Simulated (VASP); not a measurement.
# Co3Mo in VASP: single point with r2SCAN

Aim: the single point of Co3Mo with r2SCAN.

Everything below comes from runs of VASP 6.6.1. Logs are shortened: lines on timing, memory, paths and dates and some standing lists are left out, and cuts for length are marked.

### 1 The cell of the first run

The typed cell holds 8 atoms: a = 5.112 Å, b = 5.112 Å, c = 4.085 Å, α = 90.00°, β = 90.00°, γ = 60.00°.

### 2 Single point, r2SCAN

POSCAR

```
Co3Mo
1.0
    2.5561060000      4.4273050000      0.0000000000
   -2.5561060000      4.4273050000      0.0000000000
    0.0000000000      0.0000000000      4.0854840000
Co Mo
6 2
Direct
    0.8330000000      0.8330000000      0.2500000000
    0.1670000000      0.6660000000      0.7500000000
    0.3340000000      0.8330000000      0.2500000000
    0.1670000000      0.1670000000      0.7500000000
    0.8330000000      0.3340000000      0.2500000000
    0.6660000000      0.1670000000      0.7500000000
    0.3333000000      0.3334000000      0.2500000000
    0.6666000000      0.6667000000      0.7500000000
```

INCAR.step1

```
SYSTEM = Co3Mo
  PREC = Accurate
  ENCUT = 520
  ISMEAR = 0
  SIGMA = 0.018
  LREAL = .FALSE.
  LASPH = .TRUE.
  NELM = 100
  NBANDS = 51
  GGA = PE
  ALGO = Normal
  EDIFF = 1E-4
  LWAVE = .TRUE.
  LCHARG = .FALSE.
```

INCAR.step2

```
SYSTEM = Co3Mo
  PREC = Accurate
  ENCUT = 520
  EDIFF = 1E-7
  ISMEAR = 0
  SIGMA = 0.018
  LREAL = .FALSE.
  LASPH = .TRUE.
  NELM = 100
  ALGO = Normal
  ISIF = 2
  LWAVE = .FALSE.
  LCHARG = .TRUE.
  METAGGA = R2SCAN
  LMIXTAU = .TRUE.
  LELF = .TRUE.
  LVHAR = .TRUE.
  NBANDS = 51
  ISTART = 1
```

KPOINTS

```
regular mesh
0
G
  6 6 6
  0 0 0
```

Potentials or basis: VASP PAW PBE potentials, release 64 (Co, Mo_sv).

Started as:

```sh
$ cat potpaw_PBE.64/Co/POTCAR potpaw_PBE.64/Mo_sv/POTCAR > POTCAR
$ cp INCAR.step1 INCAR
$ mpirun -np 1 vasp_std > vasp.out
$ cp INCAR.step2 INCAR
$ mpirun -np 1 vasp_std > vasp.out
```

OUTCAR:

```text
SYSTEM = Co3Mo
   PREC = Accurate
   ENCUT = 520
   EDIFF = 1E-7
   ISMEAR = 0
   LREAL = .FALSE.
   LASPH = .TRUE.
   NELM = 100
   ISIF = 2
   METAGGA = R2SCAN
   ISTART = 1

 ion  position               nearest neighbor table
   1  0.833  0.833  0.250-   8 2.52   8 2.52   2 2.52   2 2.52   6 2.52   6 2.52   5 2.55   3 2.55
                             7 2.56   7 2.56   5 2.56   3 2.56
   2  0.167  0.666  0.750-   7 2.52   7 2.52   3 2.52   3 2.52   1 2.52   1 2.52   4 2.55   6 2.55
                             8 2.56   8 2.56   4 2.56   6 2.56
   3  0.334  0.833  0.250-   8 2.52   8 2.52   2 2.52   2 2.52   4 2.52   4 2.52   1 2.55   5 2.55
                             7 2.56   7 2.56   1 2.56   5 2.56
   4  0.167  0.167  0.750-   7 2.52   7 2.52   3 2.52   3 2.52   5 2.52   5 2.52   2 2.55   6 2.55
                             8 2.56   8 2.56   6 2.56   2 2.56
   5  0.833  0.334  0.250-   8 2.52   8 2.52   6 2.52   6 2.52   4 2.52   4 2.52   1 2.55   3 2.55
                             7 2.56   7 2.56   1 2.56   3 2.56
   6  0.666  0.167  0.750-   7 2.52   7 2.52   5 2.52   5 2.52   1 2.52   1 2.52   4 2.55   2 2.55
                             8 2.56   8 2.56   4 2.56   2 2.56
   7  0.333  0.333  0.250-   2 2.52   2 2.52   4 2.52   4 2.52   6 2.52   6 2.52   3 2.56   1 2.56
                             5 2.56   5 2.56   3 2.56   1 2.56
   8  0.667  0.667  0.750-   3 2.52   3 2.52   1 2.52   1 2.52   5 2.52   5 2.52   2 2.56   4 2.56
                             6 2.56   6 2.56   2 2.56   4 2.56

  LATTYP: Found a hexagonal cell.
 ALAT       =     5.1122116003
 C/A-ratio  =     0.7991617561

  Lattice vectors:

 A1 = (   2.5561060000,  -4.4273050000,   0.0000000000)
 A2 = (   2.5561060000,   4.4273050000,   0.0000000000)
 A3 = (   0.0000000000,   0.0000000000,   4.0854840000)

Analysis of symmetry for initial positions (statically):
=====================================================================
 Subroutine PRICEL returns:
 Original cell was already a primitive cell.

 Routine SETGRP: Setting up the symmetry group for a
 hexagonal supercell.

 Subroutine GETGRP returns: Found  4 space group operations
 (whereof  2 operations were pure point group operations)
 out of a pool of 24 trial point group operations.

The static configuration has the point symmetry C_2 .
 The point group associated with its full space group is C_2v.

Analysis of symmetry for dynamics (positions and initial velocities):
=====================================================================
 Subroutine PRICEL returns:
 Original cell was already a primitive cell.

 Routine SETGRP: Setting up the symmetry group for a
 hexagonal supercell.

 Subroutine GETGRP returns: Found  4 space group operations
 (whereof  2 operations were pure point group operations)
 out of a pool of 24 trial point group operations.

The dynamic configuration has the point symmetry C_2 .
 The point group associated with its full space group is C_2v.

 Subroutine INISYM returns: Found  4 space group operations
 (whereof  2 operations are pure point group operations),
 and found     1 'primitive' translations

----------------------------------------------------------------------------------------

                                     Primitive cell

  volume of cell :      92.4681

  direct lattice vectors                    reciprocal lattice vectors
     2.556106000  4.427305000  0.000000000     0.195610041  0.112935522  0.000000000
    -2.556106000  4.427305000  0.000000000    -0.195610041  0.112935522  0.000000000
     0.000000000  0.000000000  4.085484000     0.000000000  0.000000000  0.244769041

  length of vectors
     5.112211600  5.112211600  4.085484000     0.225871026  0.225871026  0.244769041

  position of ions in fractional coordinates (direct lattice)
     0.833000000  0.833000000  0.250000000
     0.167000000  0.666000000  0.750000000
     0.334000000  0.833000000  0.250000000
     0.167000000  0.167000000  0.750000000
     0.833000000  0.334000000  0.250000000
     0.666000000  0.167000000  0.750000000
     0.333300000  0.333400000  0.250000000
     0.666600000  0.666700000  0.750000000

  ion indices of the primitive-cell ions
   primitive index   ion index
                 1           1
                 2           2
                 3           3
                 4           4
                 5           5
                 6           6
                 7           7
                 8           8

----------------------------------------------------------------------------------------

 KPOINTS: regular mesh

Automatic generation of k-mesh.
 Grid dimensions read from file:
 generate k-points for:    6    6    6

 Generating k-lattice:

  Cartesian coordinates                     Fractional coordinates (reciprocal lattice)
     0.032601674  0.018822587  0.000000000     0.166666667  0.000000000  0.000000000
    -0.032601674  0.018822587  0.000000000     0.000000000  0.166666667  0.000000000
     0.000000000  0.000000000  0.040794840     0.000000000  0.000000000  0.166666667

  Length of vectors
     0.037645171  0.037645171  0.040794840

  Shift w.r.t. Gamma in fractional coordinates (k-lattice)
     0.000000000  0.000000000  0.000000000

 Subroutine IBZKPT returns following result:
 ===========================================

 Found     52 irreducible k-points:

 Following reciprocal coordinates:
            Coordinates               Weight
  0.000000  0.000000  0.000000      1.000000
  0.166667  0.000000  0.000000      4.000000
  0.166667  0.166667  0.000000      2.000000
  0.333333  0.000000  0.000000      4.000000
  0.333333  0.333333  0.000000      2.000000
  0.500000 -0.000000  0.000000      2.000000
[... 16 lines left out ...]
  0.500000  0.166667  0.166667      8.000000
  0.333333  0.500000  0.166667      8.000000
 [... further k-points ...]
   k-points           NKPTS =     52   k-points in BZ     NKDIM =     52   number of bands    NBANDS=     51
   number of dos      NEDOS =    301   number of ions     NIONS =      8
   total plane-waves  NPLWV =  48000
   dimension x,y,z NGX =    40 NGY =   40 NGZ =   30
   dimension x,y,z NGXF=    80 NGYF=   80 NGZF=   60
   ions per type =               6   2
   NGX,Y,Z   is equivalent  to a cutoff of  13.01, 13.01, 12.21 a.u.
   NGXF,Y,Z  is equivalent  to a cutoff of  26.02, 26.02, 24.42 a.u.
 SYSTEM =  Co3Mo
   PREC   = accura    normal or accurate (medium, high low for compatibility)
   ISTART =      1    job   : 0-new  1-cont  2-samecut
   ICHARG =      0    charge: 1-file 2-atom 10-const
   ISPIN  =      1    spin polarized calculation?
   LNONCOLLINEAR =      F non collinear calculations
   LSORBIT =      F    spin-orbit coupling
   LASPH  =      T    aspherical Exc in radial PAW
   ENCUT  =  520.0 eV  38.22 Ry    6.18 a.u.   9.51  9.51  7.60*2*pi/ulx,y,z
   NELM   =    100;   NELMIN=  2; NELMDL=  0     # of ELM steps
   EDIFF  = 0.1E-06   stopping-criterion for ELM
   LREAL  =      F    real-space projection
   EDIFFG = 0.1E-05   stopping-criterion for IOM
   NSW    =      0    number of steps for IOM
   IBRION =     -1    ionic relax: 0-MD 1-quasi-New 2-CG
   NFREE  =      0    steps in history (QN), initial steepest desc. (CG)
   ISIF   =      2    stress and relaxation
   ISYM   =      2    0-nonsym 1-usesym 2-fastsym
   POTIM  = 0.5000    time-step for ionic-motion
   TEBEG  =    0.0;   TEEND  =   0.0 temperature during run
   PSTRESS=    0.0 pullay stress
   NELECT =      82.0000    total number of electrons
   NUPDOWN=      -1.0000    fix difference up-down
   EMIN   =  10.00;   EMAX   =-10.00  energy-range for DOS
   EFERMI =   0.00;   METHOD = LEGACY
   ISMEAR =     0;   SIGMA  =   0.02  broadening in eV -4-tet -1-fermi 0-gaus
   EFERMI_NEDOS =   21; number of points for ismear=-14 and -15
   IALGO  =     38    algorithm
   IMIX   =      4    mixing-type and parameters
     AMIX     =   0.40;   BMIX     =  1.00
     AMIX_MAG =   1.60;   BMIX_MAG =  1.00
  volume/ion in A,a.u.               =      11.56        78.00
  Fermi-wavevector in a.u.,A,eV,Ry     =   1.572831  2.972220 33.658075  2.473799
  Thomas-Fermi vector in A             =   2.674207
   LORBIT       =      0    0 simple, 1 ext, 2 COOP (PROOUT), +10 PAW based schemes
   METAGGA = R2SCAN    functional components
   LHFCALC =     F    Hartree Fock is set to
   AEXX    =    0.0000 exact exchange contribution
   IVDW    =     0    specifies the selected vdW correction
   LEPSILON=     F    determine dielectric tensor
   LRPA    =     F    only Hartree local field effects (RPA)
 non-spin polarized calculation
 Gauss-broadening in eV      SIGMA  =   0.02
  energy-cutoff  :      520.00
  volume of cell :       92.47
 maximum number of plane-waves:      2513
 NGX is ok and might be reduce to    40
   NGX = 19   NGY = 19   NGZ = 15

 number of electron      82.0000023 magnetization

 Free energy of the ion-electron system (eV)
  ---------------------------------------------------
  ext. energy  EPLUGINS =         0.00000000
  ---------------------------------------------------
  free energy    TOTEN  =      -130.07198855 eV

  energy without entropy =     -130.07076589  energy(sigma->0) =     -130.07137722

 E-fermi :  11.3841     XC(G=0): -14.8964

 val. band max:       11.3779635190   @ k =   0.0000   0.0000   0.1667
 cond. band min:      11.3874384356   @ k =  -0.3333   0.3333   0.5000
 fundamental gap:      0.0094749166
 Fermi energy:        11.3840552227

 k-point     1 :       0.0000    0.0000    0.0000
  band No.  band energies     occupation
      1     -51.8206      2.00000
      2     -51.8093      2.00000
      3     -25.2357      2.00000
      4     -25.2357      2.00000
      5     -25.2017      2.00000
      6     -25.1758      2.00000
[... 43 lines left out ...]
     50      13.2643      0.00000
     51      14.8564      0.00000
[... 1240 lines left out ...]
     50      13.1486      0.00000
     51      13.2988      0.00000

 [... further k-points ...]

------------------------ aborting loop because EDIFF is reached ----------------------------------------

  FORCE on cell =-STRESS in cart. coord.  units (eV):
  Direction    XX          YY          ZZ          XY          YZ          ZX
  --------------------------------------------------------------------------------------
  -------------------------------------------------------------------------------------
  Total       -4.6871362     -4.6872619     -4.7533566      0.0000000      0.0000000      0.0000000
  in kB      -81.2131478    -81.2153255    -82.3605361      0.0000000      0.0000000      0.0000000
  external PRESSURE =     -81.5963365 kB  Pullay stress =       0.0000000 kB

 VOLUME and BASIS-vectors are now :
 -----------------------------------------------------------------------------
  energy-cutoff  :      520.00
  volume of cell :       92.47
      direct lattice vectors                 reciprocal lattice vectors
     2.556106000  4.427305000  0.000000000     0.195610041  0.112935522  0.000000000
    -2.556106000  4.427305000  0.000000000    -0.195610041  0.112935522  0.000000000
     0.000000000  0.000000000  4.085484000     0.000000000  0.000000000  0.244769041

 POSITION                                       TOTAL-FORCE (eV/Angst)
 -----------------------------------------------------------------------------------
      0.00000      7.37589      1.02137        -0.001045      0.750067      0.000000
     -1.27550      3.68795      3.06411        -0.651244      0.374864      0.000000
     -1.27550      5.16666      1.02137        -0.651244     -0.374864      0.000000
      0.00000      1.47872      3.06411        -0.001045     -0.750067      0.000000
      1.27550      5.16666      1.02137         0.649617     -0.375132     -0.000000
      1.27550      3.68795      3.06411         0.649617      0.375132      0.000000
     -0.00026      2.95168      1.02137         0.002672     -0.001553     -0.000000
     -0.00026      5.90293      3.06411         0.002672      0.001553      0.000000
 -----------------------------------------------------------------------------------
    total drift:                                0.000005     -0.000000      0.000000

  FREE ENERGIE OF THE ION-ELECTRON SYSTEM (eV)
  ---------------------------------------------------
  free  energy   TOTEN  =      -130.0719885535 eV

  energy  without entropy=     -130.0707658869  energy(sigma->0) =     -130.07137722
```

Wall time 32 min (1 thread of Intel Xeon Platinum 8375C at 2.90GHz (Ice Lake), shared host); peak memory 0.34 GiB.

Results:

- Free energy: -130.0720 eV
- Pressure: -8.2 GPa
- Largest force: 0.751 eV/Å
- Band gap on the k mesh: zero (band 41 reaches 12.04 eV, above the bottom of band 42 at 11.12 eV)

Forces in eV/Å, atoms in the order of the input:
```
Co  -0.001  0.750  0.000
Co  -0.651  0.375  0.000
Co  -0.651 -0.375  0.000
Co  -0.001 -0.750  0.000
Co   0.650 -0.375  0.000
Co   0.650  0.375  0.000
Mo   0.003 -0.002  0.000
Mo   0.003  0.002  0.000
```

Caveat: the PAW data sets were made with another functional, which shifts forces and pressure a little.
